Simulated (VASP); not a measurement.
A VASP calculation is set up with these files.

POSCAR:
```
Sr(GaH)2
1
    4.3773600000     0.0000000000     0.0000000000
   -2.1886800000     3.7909050000     0.0000000000
    0.0000000000     0.0000000000     4.7211000000
Sr Ga H
1 2 2
Direct
  0.0000000000   0.0000000000   0.0000000000
  0.3333330000   0.6666670000   0.4632100000
  0.6666670000   0.3333330000   0.5367900000
  0.3333330000   0.6666670000   0.1078300000
  0.6666670000   0.3333330000   0.8921700000
```

### INCAR
```
ALGO=Normal   # blocked Davidson
PREC=Accurate
ISMEAR=1
ENCUT=400   # plane-wave cut-off (eV)
LCHARG=.FALSE.
GGA=PE   # PBE
LWAVE=.FALSE.
NELM=100
LMAXMIX=4   # l cut-off of mixed one-centre charges
LASPH=.TRUE.   # aspherical one-centre terms
SIGMA=0.1
LREAL=.FALSE.   # projection in real space or not
ISIF=2
SYSTEM=Sr(GaH)2
EDIFF=1E-6
```

File KPOINTS:
```
Regular mesh
0
M
  7 7 6
```

POTCAR, in this order: Sr_sv Ga_d H (PBE.64 set). Program: vasp_std.

Problem. Translate this PBE calculation to the unnamed code.

Solution. One equivalent input (not run):
Unnamed-code input:
```yaml
crystal:
  lattice:
    - [4.3773600, 0.0000000, 0.0000000]
    - [-2.1886800, 3.7909050, 0.0000000]
    - [0.0000000, 0.0000000, 4.7211000]
  atoms:
    - { symbol: Sr, position: [0.0000000, 0.0000000, 0.0000000] }
    - { symbol: Ga, position: [0.3333330, 0.6666670, 0.4632100] }
    - { symbol: Ga, position: [0.6666670, 0.3333330, 0.5367900] }
    - { symbol: H, position: [0.3333330, 0.6666670, 0.1078300] }
    - { symbol: H, position: [0.6666670, 0.3333330, 0.8921700] }
kpoints:
  mp_grid: { grid: [7, 7, 6], shift: [0.0, 0.0, 0.5] }
hamiltonian:
  xc: pbe
  pseudopotentials: { kind: paw }
scf:
  occupations: { method: methfessel_paxton, width: 0.1 }
  max_iter: 100
output: { forces: true, stress: true, eigenvalues: true }
```
What does not carry over: each code has its own PAW files, so the cut-off isn't converted (ENCUT is set for VASP's; basis.ecutwfc is left out, and the unnamed code then takes the one that its files recommend); the unnamed code stops its SCF on the density residual and VASP on the energy change (EDIFF); an even Monkhorst-Pack mesh in KPOINTS is shifted by half a step.

The structure comes from a computed database's Ga2SrH2 entry (P-3m1); how it stands against other phases isn't given here. The cell was not relaxed at this level. The run is one of a series of settings (KPOINTS 7×7×6 Monkhorst-Pack mesh against the base run), some of them coarse on purpose.
